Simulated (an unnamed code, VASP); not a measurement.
# Ti2CO2 in two plane-wave programs, part 3 of 3

One calculation is typed for both programs; each brings its own data sets. How far apart do they land? The cell is taken from a series of runs on this material, whose earlier steps may have relaxed, scaled, displaced or heated it; both programs get it as it stands.

VASP 6.6.1 and the unnamed code.

So far: The structure; VASP: zone-centre phonons, PBE.

## (3) the unnamed code: zone-centre phonons, PBE

Level of this step: the unnamed code beside VASP: Kohn-Sham DFT, plane waves, PBE (unnamed code).

The unnamed code runs on its default PAW (the set named soft_2) files.

The same cell, functional and mesh now go to the unnamed code, which takes its cutoff from its data sets.

Contents of input.yaml:

```yaml
crystal:
  lattice:
    - [3.0293073563, 0.0, 0.0]
    - [-1.5146536781, 2.6234571264, 0.0]
    - [0.0, 0.0, 32.6]
  atoms:
    - { symbol: C, position: [0.0, 0.0, 0.3067484663] }
    - { symbol: Ti, position: [0.3333333333, 0.6666666667, 0.3468395062] }
    - { symbol: Ti, position: [0.6666666667, 0.3333333333, 0.2666574264] }
    - { symbol: O, position: [0.6666666667, 0.3333333333, 0.3746427594] }
    - { symbol: O, position: [0.3333333333, 0.6666666667, 0.2388541732] }
  periodic: [true, true, false]
kpoints:
  mp_grid: { grid: [18, 18, 1] }
hamiltonian:
  xc: pbe
scf:
  occupations: { method: fixed }
output:
  eigenvalues: true
phonons:
  method: dfpt
  dielectric: true
```

The run is started by

```bash
$ dft run input.yaml --threads 8 --pin off --max-ram 14336MiB --backend cpu --events-out ev --progress --plain --runs-dir out
```

Numbers of over 12 decimals in the logs are rounded to 6 here.

What it wrote:

```text
Warning: phonons.dielectric: true without phonons.rigid_motions: the static dielectric tensor ε⁰ will be withheld (ε∞, Z* and the rows of modes are given); for a crystal or a slab, whose only rigid motions are the translations, set phonons.rigid_motions: translations
Warning: crystal.symmetry: narrowed to the stabiliser of the run's FFT grids — unitary ops 12 → 6. A phonons.method: dfpt run fills in the rows of the dynamical matrix that it does not solve by its symmetry operations, which is exact only for operations that map its FFT grids onto themselves: filled in by any other, the frequencies could depend on the order in which like atoms are typed, or, by more than the grids' own error, on where the crystal sits among the grids' points. Excluded: 6 operations. The run can therefore solve more perturbations, solve them on more k-points, or both, and cost more. [rest of the remark cut]
Engine: dft, aarch64-unknown-linux-gnu
Pseudopotentials: kind: paw
Pseudopotential: C, paw, valence charge 4, recommended cutoff 420 eV (normal), C.paw
Pseudopotential: Ti, paw, valence charge 12, recommended cutoff 420 eV (normal), Ti.paw
Pseudopotential: O, paw, valence charge 6, recommended cutoff 420 eV (normal), O.paw
Functional definition: PBE
  parameter kappa = 0.804
  parameter beta = 0.066725
  exchange = pbe_x(kappa = kappa, mu = beta*pi^2/3)
  correlation = pbe_c(beta = beta)
Crystal: 5 atoms, lattice volume = 259.081 Å³
Basis set: ecut = 420 eV, 4993 PW (Γ), exchange–correlation on 48×48×450 points (8 copies of the dense FFT grid, shifted against one another)
Bands: 25, of which v1, the nominal top of the filled ones, is band 20 counted from 1 (19 counted from 0)
Symmetry: 12 space group operations
k-points: 91 of 324 (irreducible under 2 space group operations, time reversal used)
Non-local potential: C, projectors of the file, l = 0: 2, l = 1: 2, l = 2: 1
Non-local potential: Ti, projectors of the file, l = 0: 3, l = 1: 2, l = 2: 3, l = 3: 1
Non-local potential: O, projectors of the file, l = 0: 2, l = 1: 2, l = 2: 1
PAW form: soft (Blöchl's): semilocal exchange-correlation on the pseudo side does not see the compensation charge
PAW one-centre angular grid: C, 110 points (default); XC on 64 Gauss nodes
PAW one-centre angular grid: Ti, 590 points (default); XC on 64 Gauss nodes
PAW one-centre angular grid: O, 110 points (default); XC on 64 Gauss nodes
Initial density: superposition of atomic densities (neutral atoms: chi_scale 0, normalization atom), corrected by the library's trained network
Initial wavefunctions: pseudopotential atomic-orbital guess
Functional: x = pbe(κ = 0.804, μ = 0.219515), c = pbe(β = 0.066725)
SCF iter   1: F=—  HF=-6390.427603 eV  |F-HF|=—  |Δ(HF+E_count)|=         —  Δρ=2.75e-3  dr2=2.92e-2  ethr=1.77e-3  ⟨swp⟩=5.9  Hψ=12028  notcnv=0  defer=237
preconditioner: auto → Resta (q_TF=auto, 1.998 Å⁻¹)  ε∞=2.7  [insulator: Δε(μ)=0.345 eV  Ē_g=8.672 eV  n_scr=20 (ndim 8)  ℏωp=11.3 eV  f_vac=0.775  ε∞_Penn≈2.7  vacuum switching on, ρ_ref=5.5e-3 e/Å³]
SCF iter   2: F=—  HF=-6390.421391 eV  |F-HF|=—  |Δ(HF+E_count)|=   6.21e-3  Δρ=1.86e-3  dr2=9.12e-3  ethr=7.29e-5  ⟨swp⟩=3.5  Hψ=5740  notcnv=0  defer=272
SCF iter   3: F=—  HF=-6390.421233 eV  |F-HF|=—  |Δ(HF+E_count)|=   1.58e-4  Δρ=1.45e-3  dr2=6.82e-3  ethr=2.28e-5  ⟨swp⟩=3.3  Hψ=4545  notcnv=0  defer=272
SCF iter   4: F=—  HF=-6390.421036 eV  |F-HF|=—  |Δ(HF+E_count)|=   1.97e-4  Δρ=2.82e-4  dr2=2.73e-4  ethr=1.70e-5  ⟨swp⟩=2.2  Hψ=3436  notcnv=0  defer=272
SCF iter   5: F=—  HF=-6390.421067 eV  |F-HF|=—  |Δ(HF+E_count)|=   3.05e-5  Δρ=1.88e-4  dr2=1.43e-4  ethr=6.82e-7  ⟨swp⟩=4.1  Hψ=5561  notcnv=0  defer=271
SCF iter   6: F=—  HF=-6390.421040 eV  |F-HF|=—  |Δ(HF+E_count)|=   2.72e-5  Δρ=6.76e-5  dr2=1.75e-5  ethr=3.58e-7  ⟨swp⟩=2.4  Hψ=3269  notcnv=0  defer=265
SCF iter   7: F=—  HF=-6390.421040 eV  |F-HF|=—  |Δ(HF+E_count)|=   4.08e-7  Δρ=2.97e-5  dr2=2.04e-6  ethr=4.38e-8  ⟨swp⟩=3.2  Hψ=3945  notcnv=0  defer=253
SCF iter   8: F=—  HF=-6390.421035 eV  |F-HF|=—  |Δ(HF+E_count)|=   5.30e-6  Δρ=8.50e-6  dr2=2.27e-7  ethr=5.10e-9  ⟨swp⟩=3.7  Hψ=5077  notcnv=0  defer=252
SCF iter   9: F=—  HF=-6390.421035 eV  |F-HF|=—  |Δ(HF+E_count)|=   5.47e-8  Δρ=1.74e-6  dr2=8.30e-9  ethr=5.67e-10  ⟨swp⟩=2.8  Hψ=3800  notcnv=0  defer=248
SCF iter  10: F=—  HF=-6390.421035 eV  |F-HF|=—  |Δ(HF+E_count)|=  5.74e-10  Δρ=1.99e-7  dr2=1.53e-10  ethr=2.07e-11  ⟨swp⟩=3.8  Hψ=5040  notcnv=0  defer=244
SCF iter  11: F=-6390.421035 eV  HF=-6390.421035 eV  |F-HF|=5.00e-11  |Δ(HF+E_count)|=  1.17e-10  Δρ=1.37e-7  dr2=5.74e-11  ethr=1.00e-12  ⟨swp⟩=23.7  Hψ=20392  notcnv=0
SCF 1 converged in 11 iterations: F = -6390.421035 eV  dr2 = 5.74e-11
  greatest PAW one-centre occupation: 0.999 electrons in one spin orbital (limit 2), on the Ti atom at site 2 (counted from 0), in its partial waves of l = 0
DFPT response loops at Γ: preconditioner auto → none (the input reference at scf.mixing.eps_inf says where Resta's filter doesn't serve); β = 0.50; Broyden in place of MSR1
── the response to a field inside a basis, on 20×20×1 k-points: an SCF that follows is theirs, and a resumed run solves both again ──
Bands: 21, of which v1, the nominal top of the filled ones, is band 20 counted from 1 (19 counted from 0)
k-points: 110
Initial density: handed on by an earlier stage of this run
Initial wavefunctions: pseudopotential atomic-orbital guess (no wavefunctions were taken with the density)
Eigensolver: Dense (110 Hₖ)
SCF iter   1: F=—  HF=-6390.411875 eV  |F-HF|=—  |Δ(HF+E_count)|=         —  Δρ=1.69e-4  dr2=1.64e-5  ethr=1.00e-1
preconditioner: auto → Resta (q_TF=auto, 1.998 Å⁻¹)  ε∞=3.2  [insulator: Δε(μ)=0.362 eV  Ē_g=7.629 eV  n_scr=20 (ndim 8)  ℏωp=11.3 eV  f_vac=0.775  ε∞_Penn≈3.2  vacuum switching on, ρ_ref=4.2e-3 e/Å³]
SCF iter   2: F=—  HF=-6390.411877 eV  |F-HF|=—  |Δ(HF+E_count)|=   2.04e-6  Δρ=8.58e-5  dr2=1.36e-5  ethr=4.09e-8
SCF iter   3: F=—  HF=-6390.411878 eV  |F-HF|=—  |Δ(HF+E_count)|=   9.43e-7  Δρ=6.56e-5  dr2=7.54e-6  ethr=3.39e-8
SCF iter   4: F=—  HF=-6390.411877 eV  |F-HF|=—  |Δ(HF+E_count)|=   9.38e-7  Δρ=5.65e-6  dr2=1.16e-7  ethr=1.89e-8
SCF iter   5: F=-6390.411877 eV  HF=-6390.411877 eV  |F-HF|=6.90e-8  |Δ(HF+E_count)|=   6.27e-9  Δρ=4.62e-6  dr2=8.59e-8  ethr=2.91e-10
SCF 1 converged in 5 iterations: F = -6390.411877 eV  dr2 = 8.59e-8
DFPT response loops at Γ: mixed as the last ones told, above
SCF converged after 11 iterations
Free energy (F): -6390.421035 eV
Harris-Foulkes:  -6390.421035 eV  (|F-HF|=5.00e-11)
Internal energy: -6390.421035 eV  (E = F + TS)
E sigma→0 (E₀):  -6390.421035 eV
Fermi energy:    -5.795810 eV
--- Per-component energies (eV) ---
  E_band       = -1034.836771
  E_kinetic    = 984.300784
  E_local      = -116393.267064  (includes V_loc(G=0)·N_el)
  E_nonlocal   = 130.499011
  E_hartree    = 57575.932348
  E_xc         = -393.311141
  E_vxc        = -495.424131  (∫ρ·V_xc dr)
  E_paw        = -2505.960650  (= ΣΔE_a)
  E_vpaw       = -412.815388  (= ΣTr[D̂ρ^β])
  E_aug_tail   = 0.005240  (compensation charges beyond the density's cutoff)
  E_ewald      = 54211.380437
  E_smearing   = -0.000000  (= −TS)
  E_closure    = 0.000000  (closes the sum)
  Σ components = -6390.421035   (vs F -6390.421035, Δ=0.00e0)
--- Band table (eV; the first three rows and the last of 91) ---
  k-point 0: bands = [... 16 lower, -10.2654, -6.9146, -5.7958, -5.7958, -5.1558, -5.1558, -4.3459, -4.3459, ... 1 higher]
  k-point 1: bands = [... 16 lower, -10.1804, -6.8534, -6.1998, -6.0603, -4.9858, -4.8896, -4.4621, -4.3373, ... 1 higher]
  k-point 2: bands = [... 16 lower, -9.9930, -6.9281, -6.7393, -6.4654, -4.9993, -4.5600, -4.3553, -4.2248, ... 1 higher]
  k-point 90: bands = [... 16 lower, -9.8748, -8.6793, -8.4872, -8.2052, -4.8090, -4.1277, -4.0071, -3.5493, ... 1 higher]
--- Phonons (Γ-DFPT): 10 representative perturbations + reference, on 91 of 324 k-points (Σ response iterations 48) ---
  ASR residual: 2.485e-4 → 0.000e0 eV/Å²; symmetrization residual: 6.470e-6 eV/Å²
  The last average, over the group as it would stand without the narrowing to the FFT grids, took up to 1.920e-6 eV/Å² of the zone centre's force constants
  ASR residual per site (eV/Å²): 2.49e-4 9.52e-5 9.51e-5 9.84e-5 9.44e-5
  Γ frequencies (cm⁻¹): 0.00 0.00 0.00 126.76 126.76 226.14 226.14 284.71 405.54 405.54 508.89 508.89 577.24 586.95 748.22
  ε∞ (high-frequency dielectric tensor):
        5.164359    -0.000000     0.000000
       -0.000000     5.164359     0.000000
        0.000000     0.000000     1.166479
  α∞ (the layer's polarisability for a field applied outside it; Å, Gaussian; ε∞ is over the cell's 32.600 Å):
       10.803285    -0.000000     0.000000
       -0.000000    10.803285     0.000000
        0.000000     0.000000     0.431884
  ε⁰ (static dielectric tensor): not given — the deck does not say what the cell's rigid motions are, and on a molecule in a box or a wire the rigid rotations would enter the sum over the modes at Γ. For a crystal or a slab, whose only rigid motions are the translations, set phonons.rigid_motions: translations.
  Born effective charges Z* (e; rows j = field, columns β = displacement):
    site 0:
        -5.76090    0.00000   -0.00000
         0.00000   -5.76090   -0.00000
        -0.00000   -0.00000   -0.23753
    site 1:
         7.00711   -0.00000    0.00000
        -0.00000    7.00711    0.00000
         0.00000    0.00000    0.44649
    site 2:
         7.00711   -0.00000    0.00000
        -0.00000    7.00711    0.00000
         0.00000    0.00000    0.44649
    site 3:
        -4.12665    0.00000   -0.00000
         0.00000   -4.12665   -0.00000
        -0.00000   -0.00000   -0.32773
    site 4:
        -4.12665    0.00000   -0.00000
         0.00000   -4.12665   -0.00000
        -0.00000   -0.00000   -0.32773
  Z* charge neutrality: 2.510e-3 e pre-enforcement
  solved inside a basis spanned on kpoints, on 20×20×1 k-points transformed towards the longest dipole: ε∞ is read to err by 2.5e-2, Z* by 2.7e-2 e (field_mesh: kpoints solves on kpoints); Z* is corrected for what the basis lacks
  optical modes at Γ without the LO–TO term, one row a degenerate level:
      ω (cm⁻¹)  modes    IR ((D/Å)²/amu)
        126.76      2             0.0000
        226.14      2           306.1496
        284.71      1             0.0000
        405.54      2             0.0000
        508.89      2            14.2310
        577.24      1             0.4476
        586.95      1             0.0000
        748.22      1             0.1627
```

Run time: 2.3 min. Hardware: 8 threads of Arm Neoverse V2, shared host.

In the SCF lines HF is the Harris–Foulkes energy and dr2 the Hartree energy of the density residual, in eV; the loop may stop once dr2 is under the threshold and the program's other checks hold. Hψ counts applications of the Hamiltonian.

## (4) Side by side

Known differences besides the potentials themselves: fixed occupations in the unnamed code, narrow Gaussian smearing in VASP; the unnamed code cuts the interaction across the vacuum, VASP repeats the sheet without a dipole correction; VASP's response is taken on the typed mesh, the unnamed code refines its own for the field response alone; the cutoff is 420 eV in the unnamed code and 600 eV in VASP. Total energies have different zeros and are not compared.

The two programs side by side:

| quantity | unnamed code | VASP | difference |
| --- | --- | --- | --- |
| optical mode 1 to 2 (cm⁻¹) | 126.8 | 127.9 | -0.89 % |
| optical mode 3 to 4 (cm⁻¹) | 226.1 | 233.8 | -3.28 % |
| optical mode 5 (cm⁻¹) | 284.7 | 284.6 | +0.04 % |
| optical mode 6 to 7 (cm⁻¹) | 405.5 | 411.8 | -1.51 % |
| optical mode 8 to 9 (cm⁻¹) | 508.9 | 510.7 | -0.35 % |
| optical mode 10 (cm⁻¹) | 577.2 | 587.7 | -1.78 % |
| optical mode 11 (cm⁻¹) | 587.0 | 591.6 | -0.79 % |
| optical mode 12 (cm⁻¹) | 748.2 | 748.3 | -0.02 % |

Not compared: the dielectric constant (it scales with the vacuum, whose height the programs need not share). Modes are paired by rising frequency, not by their patterns, so a pair may set unlike modes beside each other; they are those without the splitting of longitudinal modes. Where the cell holds vacuum, a pressure given here is an average over it and none of the material.

## (5) Outcome

```yaml
r_m_s_difference_of_the_optical_zone_centre_modes_each_program_s_sorted_by_frequency_zone_centre_phonons_pbe: 5.3 cm⁻¹
difference_in_optical_mode_3_to_4_zone_centre_phonons_pbe: -3.3 %
```

In words: The r.m.s. difference of the optical zone-centre modes, each program's sorted by frequency is 5.3 cm⁻¹ (zone-centre phonons, PBE). Among the rows given in per cent, the largest difference of the zone-centre phonons, PBE pair is in optical mode 3 to 4, -3.3 %. Such differences can come from data sets, numerical settings and the points named under the comparisons, not from the functional's error against experiment.

[Lines on the potential files, build, host, timing and source positions are cut from VASP's logs without a mark.]

[Logs are printed without paths, hosts, clocks, repeated set-up lines and the standing remarks that a program may print on its own settings, such as how far it seeks lower states.]

[Hosts, paths, dates, database ids (printed as entryN), source tags and the programs' standing remarks are cut or masked in the printed files.]

[VASP runs that did not converge can be left out without a line of their own.]
